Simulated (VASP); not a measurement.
# CuAs (F-43m) in VASP: settings compared

The runs below take CuAs through relaxation of cell and atoms, relaxation of the atoms, with PBE, RPBE.

Program: VASP 6.6.1. These are calculated values, not measurements. Logs are shortened: lines on timing, memory, paths and dates and some standing lists are left out, and cuts for length are marked.

### Step 1. The crystal as given

The structure is cubic, space group F-43m (No. 216). Conventional cell: a = 5.449 Å, b = 5.449 Å, c = 5.449 Å, α = 90.00°, β = 90.00°, γ = 90.00°. Around Cu (site symmetry -43m) lie 4 As at 2.36 Å. As (site symmetry -43m) is surrounded by 4 Cu at 2.36 Å.

The cell was built by a generator and needn't be a form met in nature.

### Step 2. Relaxation of cell and atoms, PBE

The input, INCAR:

```
  ALGO = Normal
  EDIFF = 1E-6
  EDIFFG = -0.01
  ENCUT = 600
  GGA = PE
  IBRION = 2
  ISIF = 3
  ISMEAR = 0
  LASPH = T
  LCHARG = F
  LREAL = F
  LWAVE = F
  NELM = 100
  NSW = 60
  PREC = Accurate
  SIGMA = 0.05
```

The input, KPOINTS:

```
k-points
0
Gamma
  8 8 8
```

The input, POSCAR:

```
CuAs
1.0
    0.0000000000      2.7242800000      2.7242800000
    2.7242800000      0.0000000000      2.7242800000
    2.7242800000      2.7242800000      0.0000000000
Cu As
1 1
Direct
    0.2500000000      0.2500000000      0.2500000000
    0.5000000000      0.5000000000      0.5000000000
```

Potentials or basis: VASP PAW PBE potentials, release 64 (Cu, As).

Launch:

```console
> cat potpaw_PBE.64/Cu/POTCAR potpaw_PBE.64/As/POTCAR > POTCAR
> mpirun -np 1 vasp_std > vasp.out
```

OUTCAR:

```text
EDIFF = 1E-6
   EDIFFG = -0.01
   ENCUT = 600
   GGA = PE
   IBRION = 2
   ISIF = 3
   ISMEAR = 0
   LASPH = T
   LREAL = F
   NELM = 100
   NSW = 60
   PREC = Accurate

 ion  position               nearest neighbor table
   1  0.250  0.250  0.250-   2 2.36   2 2.36   2 2.36   2 2.36
   2  0.500  0.500  0.500-   1 2.36   1 2.36   1 2.36   1 2.36

  LATTYP: Found a face centered cubic cell.
 ALAT       =     5.4485600000

  Lattice vectors:

 A1 = (   0.0000000000,   2.7242800000,   2.7242800000)
 A2 = (   2.7242800000,   0.0000000000,   2.7242800000)
 A3 = (   2.7242800000,   2.7242800000,   0.0000000000)

Analysis of symmetry for initial positions (statically):
=====================================================================
 Subroutine PRICEL returns:
 Original cell was already a primitive cell.

 Routine SETGRP: Setting up the symmetry group for a
 face centered cubic supercell.

 Subroutine GETGRP returns: Found 24 space group operations
 (whereof 24 operations were pure point group operations)
 out of a pool of 48 trial point group operations.

The static configuration has the point symmetry T_d .

Analysis of symmetry for dynamics (positions and initial velocities):
=====================================================================
 Subroutine PRICEL returns:
 Original cell was already a primitive cell.

 Routine SETGRP: Setting up the symmetry group for a
 face centered cubic supercell.

 Subroutine GETGRP returns: Found 24 space group operations
 (whereof 24 operations were pure point group operations)
 out of a pool of 48 trial point group operations.

The dynamic configuration has the point symmetry T_d .

 Subroutine INISYM returns: Found 24 space group operations
 (whereof 24 operations are pure point group operations),
 and found     1 'primitive' translations

----------------------------------------------------------------------------------------

                                     Primitive cell

  volume of cell :      40.4376

  direct lattice vectors                    reciprocal lattice vectors
     0.000000000  2.724280000  2.724280000    -0.183534732  0.183534732  0.183534732
     2.724280000  0.000000000  2.724280000     0.183534732 -0.183534732  0.183534732
     2.724280000  2.724280000  0.000000000     0.183534732  0.183534732 -0.183534732

  length of vectors
     3.852713724  3.852713724  3.852713724     0.317891481  0.317891481  0.317891481

  position of ions in fractional coordinates (direct lattice)
     0.250000000  0.250000000  0.250000000
     0.500000000  0.500000000  0.500000000

  ion indices of the primitive-cell ions
   primitive index   ion index
                 1           1
                 2           2

----------------------------------------------------------------------------------------

 KPOINTS: k-points

Automatic generation of k-mesh.
 Grid dimensions read from file:
 generate k-points for:    8    8    8

 Generating k-lattice:

  Cartesian coordinates                     Fractional coordinates (reciprocal lattice)
    -0.022941842  0.022941842  0.022941842     0.125000000  0.000000000  0.000000000
     0.022941842 -0.022941842  0.022941842     0.000000000  0.125000000  0.000000000
     0.022941842  0.022941842 -0.022941842     0.000000000  0.000000000  0.125000000

  Length of vectors
     0.039736435  0.039736435  0.039736435

  Shift w.r.t. Gamma in fractional coordinates (k-lattice)
     0.000000000  0.000000000  0.000000000

 Subroutine IBZKPT returns following result:
 ===========================================

 Found     29 irreducible k-points:

 Following reciprocal coordinates:
            Coordinates               Weight
  0.000000  0.000000  0.000000      1.000000
  0.125000  0.000000  0.000000      8.000000
  0.250000  0.000000  0.000000      8.000000
  0.375000  0.000000  0.000000      8.000000
  0.500000  0.000000  0.000000      4.000000
  0.125000  0.125000  0.000000      6.000000
[... 16 lines left out ...]
  0.500000  0.250000  0.125000     48.000000
 -0.375000  0.250000  0.125000     24.000000
 [... further k-points ...]
   k-points           NKPTS =     29   k-points in BZ     NKDIM =     29   number of bands    NBANDS=     12
   number of dos      NEDOS =    301   number of ions     NIONS =      2
   total plane-waves  NPLWV =  32768
   dimension x,y,z NGX =    32 NGY =   32 NGZ =   32
   dimension x,y,z NGXF=    64 NGYF=   64 NGZF=   64
   ions per type =               1   1
   NGX,Y,Z   is equivalent  to a cutoff of  13.81, 13.81, 13.81 a.u.
   NGXF,Y,Z  is equivalent  to a cutoff of  27.62, 27.62, 27.62 a.u.
 SYSTEM =  unknown system
   PREC   = accura    normal or accurate (medium, high low for compatibility)
   ISTART =      0    job   : 0-new  1-cont  2-samecut
   ICHARG =      2    charge: 1-file 2-atom 10-const
   ISPIN  =      1    spin polarized calculation?
   LNONCOLLINEAR =      F non collinear calculations
   LSORBIT =      F    spin-orbit coupling
   LASPH  =      T    aspherical Exc in radial PAW
   ENCUT  =  600.0 eV  44.10 Ry    6.64 a.u.   7.69  7.69  7.69*2*pi/ulx,y,z
   NELM   =    100;   NELMIN=  2; NELMDL= -5     # of ELM steps
   EDIFF  = 0.1E-05   stopping-criterion for ELM
   LREAL  =      F    real-space projection
   EDIFFG = -.1E-01   stopping-criterion for IOM
   NSW    =     60    number of steps for IOM
   IBRION =      2    ionic relax: 0-MD 1-quasi-New 2-CG
   NFREE  =      1    steps in history (QN), initial steepest desc. (CG)
   ISIF   =      3    stress and relaxation
   ISYM   =      2    0-nonsym 1-usesym 2-fastsym
   POTIM  = 0.5000    time-step for ionic-motion
   TEBEG  =    0.0;   TEEND  =   0.0 temperature during run
   PSTRESS=    0.0 pullay stress
   NELECT =      16.0000    total number of electrons
   NUPDOWN=      -1.0000    fix difference up-down
   EMIN   =  10.00;   EMAX   =-10.00  energy-range for DOS
   EFERMI =   0.00;   METHOD = LEGACY
   ISMEAR =     0;   SIGMA  =   0.05  broadening in eV -4-tet -1-fermi 0-gaus
   EFERMI_NEDOS =   21; number of points for ismear=-14 and -15
   IALGO  =     38    algorithm
   IMIX   =      4    mixing-type and parameters
     AMIX     =   0.40;   BMIX     =  1.00
     AMIX_MAG =   1.60;   BMIX_MAG =  1.00
  volume/ion in A,a.u.               =      20.22       136.44
  Fermi-wavevector in a.u.,A,eV,Ry     =   1.201858  2.271182 19.653101  1.444462
  Thomas-Fermi vector in A             =   2.337655
   LORBIT       =      0    0 simple, 1 ext, 2 COOP (PROOUT), +10 PAW based schemes
   GGA     = PE    functional components
   LHFCALC =     F    Hartree Fock is set to
   AEXX    =    0.0000 exact exchange contribution
   IVDW    =     0    specifies the selected vdW correction
   LEPSILON=     F    determine dielectric tensor
   LRPA    =     F    only Hartree local field effects (RPA)
 conjugate gradient relaxation of ions
 non-spin polarized calculation
 Gauss-broadening in eV      SIGMA  =   0.05
  energy-cutoff  :      600.00
  volume of cell :       40.44
 maximum number of plane-waves:      1365
   NGX = 15   NGY = 15   NGZ = 15

--------------------------------------- Ionic step        1  -------------------------------------------

 number of electron      16.0000011 magnetization

 Free energy of the ion-electron system (eV)
  ---------------------------------------------------
  ext. energy  EPLUGINS =         0.00000000
  ---------------------------------------------------
  free energy    TOTEN  =        -7.79899255 eV

  energy without entropy =       -7.79532317  energy(sigma->0) =       -7.79715786

------------------------ aborting loop because EDIFF is reached ----------------------------------------

  FORCE on cell =-STRESS in cart. coord.  units (eV):
  Direction    XX          YY          ZZ          XY          YZ          ZX
  --------------------------------------------------------------------------------------
  -------------------------------------------------------------------------------------
  Total        0.0296330      0.0296330      0.0296330     -0.0000000      0.0000000      0.0000000
  in kB        1.1740893      1.1740893      1.1740893     -0.0000000      0.0000000      0.0000000
  external PRESSURE =       1.1740893 kB  Pullay stress =       0.0000000 kB
[... 93 lines left out ...]
  energy  without entropy=       -7.7952525921  energy(sigma->0) =       -7.79715129

--------------------------------------- Ionic step        4  -------------------------------------------

 number of electron      16.0000011 magnetization

 Free energy of the ion-electron system (eV)
  ---------------------------------------------------
  ext. energy  EPLUGINS =         0.00000000
  ---------------------------------------------------
  free energy    TOTEN  =        -7.79918424 eV

  energy without entropy =       -7.79543781  energy(sigma->0) =       -7.79731102

 E-fermi :   3.6275     XC(G=0):  -9.8656

 val. band max:        3.5890199902   @ k =   0.5000   0.2500   0.0000
 cond. band min:       3.6378508751   @ k =   0.3750   0.2500   0.0000
 fundamental gap:      0.0488308849
 Fermi energy:         3.6274808797

 k-point     1 :       0.0000    0.0000    0.0000
  band No.  band energies     occupation
      1      -8.3165      2.00000
      2      -0.2577      2.00000
      3      -0.2577      2.00000
      4      -0.2577      2.00000
      5       0.6086      2.00000
      6       0.6086      2.00000
      7       6.0314      0.00000
      8       6.0314      0.00000
      9       6.0314      0.00000
     10       7.7189      0.00000
     11      10.4527      0.00000
     12      10.4527      0.00000
[... 331 lines left out ...]
 k-point    24 :      -0.3750    0.2500    0.1250
  band No.  band energies     occupation
      1      -6.7523      2.00000
      2      -0.8053      2.00000
      3      -0.2452      2.00000
      4       0.0551      2.00000
      5       0.5696      2.00000
      6       0.6626      2.00000
      7       0.9128      2.00000
      8       2.7735      2.00000
      9       3.7694      0.00006
     10       9.9316      0.00000
     11      10.0764      0.00000
     12      12.7941      0.00000

 [... further k-points ...]
[... 5 lines left out ...]
  --------------------------------------------------------------------------------------
  -------------------------------------------------------------------------------------
  Total        0.0048089      0.0048089      0.0048089      0.0000000      0.0000000      0.0000000
  in kB        0.1896610      0.1896610      0.1896610      0.0000000      0.0000000      0.0000000
  external PRESSURE =       0.1896610 kB  Pullay stress =       0.0000000 kB
[... 17 lines left out ...]
  FREE ENERGIE OF THE ION-ELECTRON SYSTEM (eV)
  ---------------------------------------------------
  free  energy   TOTEN  =        -7.7991842408 eV

  energy  without entropy=       -7.7954378088  energy(sigma->0) =       -7.79731102

 reached required accuracy - stopping structural energy minimisation
```

Wall time 24 s (1 thread of Intel Xeon Platinum 8488C (Sapphire Rapids), shared host); peak memory 0.19 GiB.

Results:

| Property | Result |
| --- | --- |
| Free energy | -7.7992 eV |
| Relaxed volume | 20.31 Å³/atom |
| Relaxed cell | a = 3.859 Å, b = 3.859 Å, c = 3.859 Å, α = 60.00°, β = 60.00°, γ = 60.00° |
| Space group after relaxing (to 0.05 Å) | F-43m (No. 216) |
| Energy gained by relaxing | 0.1 meV/atom |
| Ionic steps | 4 |
| Pressure after relaxing | 0.0 GPa |
| Band gap on the k mesh | none (metal or under the smearing width) |

The path:
```csv
step,energy change (eV),largest force (eV/Å),pressure (GPa),volume (Å³)
1,0.0000,0.0000,0.12,40.44
2,-0.0001,0.0000,0.17,40.52
3,-0.0001,0.0000,-0.27,40.79
4,-0.0002,0.0000,0.02,40.62
```

Final structure:
```
Cu As
1.0
     0.00000    2.72845    2.72845
     2.72845    0.00000    2.72845
     2.72845    2.72845    0.00000
Cu As
1 1
Direct
  0.25000 0.25000 0.25000
  0.50000 0.50000 0.50000
```

Levels at points of the mesh, in eV from the Fermi level:
```tsv
k point	band 5	band 6	band 7	band 8	band 9	band 10	band 11	band 12
(0.00, 0.00, 0.00)	-3.02	-3.02	2.40	2.40	2.40	4.09	6.83	6.83
(0.50, 0.00, 0.00)	-2.98	-2.98	-2.82	1.04	1.04	4.52	7.40	7.40
(0.50, 0.50, 0.00)	-2.94	-2.91	-2.53	-0.95	-0.95	3.85	4.66	13.71
```

### Step 3. Relaxation of the atoms, RPBE

The input, INCAR:

```
PREC = Accurate ; ENCUT = 520
EDIFF = 1E-6 ; ISMEAR = 0
SIGMA = 0.05 ; LREAL = False
LASPH = True ; NELM = 80
ALGO = Normal ; ISIF = 2
LWAVE = False ; LCHARG = False
GGA = RP ; IBRION = 2
NSW = 60 ; EDIFFG = -0.01
```

The input, KPOINTS:

```
Automatic mesh
0
Gamma
  8 8 8
```

POSCAR is that of step 2.

Potentials or basis: VASP PAW PBE potentials, release 64 (Cu, As).

Launch:

```console
> cat potpaw_PBE.64/Cu/POTCAR potpaw_PBE.64/As/POTCAR > POTCAR
> mpirun -np 1 vasp_std > vasp.out
```

Run time: 12 s. Hardware: 1 thread of Intel Xeon Platinum 8488C (Sapphire Rapids), shared host; peak memory 0.17 GiB.

Results (log left out):

| Quantity | Value |
| --- | --- |
| Free energy | -6.9836 eV |
| Pressure after relaxing | 2.4 GPa |
| Band gap on the k mesh | none (metal or under the smearing width) |

Final structure:
```cif
data_structure
_symmetry_space_group_name_H-M 'P 1'
_symmetry_Int_Tables_number 1
_cell_length_a 3.8527
_cell_length_b 3.8527
_cell_length_c 3.8527
_cell_angle_alpha 60.000
_cell_angle_beta 60.000
_cell_angle_gamma 60.000
_cell_volume 40.44
loop_
_atom_site_label
_atom_site_type_symbol
_atom_site_fract_x
_atom_site_fract_y
_atom_site_fract_z
_atom_site_occupancy
Cu1 Cu 0.25000 0.25000 0.25000 1
As1 As 0.50000 0.50000 0.50000 1
```

Levels at points of the mesh, in eV from the Fermi level:
```tsv
k point	band 5	band 6	band 7	band 8	band 9	band 10	band 11	band 12
(0.00, 0.00, 0.00)	-3.03	-3.03	2.41	2.41	2.41	4.22	6.84	6.84
(0.50, 0.00, 0.00)	-2.99	-2.99	-2.82	1.04	1.04	4.60	7.41	7.41
(0.50, 0.50, 0.00)	-2.95	-2.92	-2.53	-0.96	-0.96	3.89	4.70	13.86
```

Caveat: the relaxation stopped at its first step, so nothing moved; the PAW data sets were made with another functional, which shifts forces and pressure a little.

### Step 4. The reference run

An earlier run on the cell as given: functional PBE; potentials or basis VASP PAW PBE potentials, release 64 (Cu, As); cutoff 520 eV; k mesh 8 × 8 × 8; occupations fermi-dirac, width 0.05 eV; no spin polarisation.

* Pressure: 0.3 GPa
* Band gap on the k mesh: none (metal or under the smearing width)

### Step 5. The runs side by side

```tsv
task	level	cell	cutoff (eV)	smearing	gap on the mesh (eV)	pressure (GPa)
relaxation of cell and atoms	PBE	relaxed	600	gaussian 0.05 eV	none	0.0
relaxation of the atoms	RPBE	atoms relaxed	520	gaussian 0.05 eV	none	2.4
single point	PBE	as given	520	fermi-dirac 0.05 eV	none	0.3
```

Alike in all rows: potentials or basis VASP PAW PBE potentials, release 64 (Cu, As); no spin polarisation; k mesh 8 × 8 × 8.

Caveats: the relaxation stopped at its first step, so nothing moved (some runs); the PAW data sets were made with another functional, which shifts forces and pressure a little (some runs).

Absolute energies hang on the potentials; compare differences alone.
